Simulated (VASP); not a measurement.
Data:

```xyz
2
Lattice="0.0000 3.1034 3.1034 3.1034 0.0000 3.1034 3.1034 3.1034 0.0000" Properties=species:S:1:pos:R:3 pbc="T T T"
Hg     0.0000     0.0000     0.0000
Se     1.5517     1.5517     1.5517
```

The numbers are results of revPBE GGA, VASP's PBE PAW potentials (set 64) (plane waves; VASP 6.6.1), not measurements. Settings: 520 eV cut-off, 10×10×10 Γ-centred mesh, first-order Methfessel-Paxton smearing of 0.10 eV, potentials Hg Se.

Problem. Give the stress tensor in GPa (positive for a compressed cell).

Solution. 
```
2.74  0.00  0.00
0.00  2.74  0.00
0.00  0.00  2.74
```
The pressure is its mean diagonal, 2.74 GPa.

The compound is HgSe in the zinc blende structure. This cell is one point of a volume scan, at 0.94 of the reference volume.
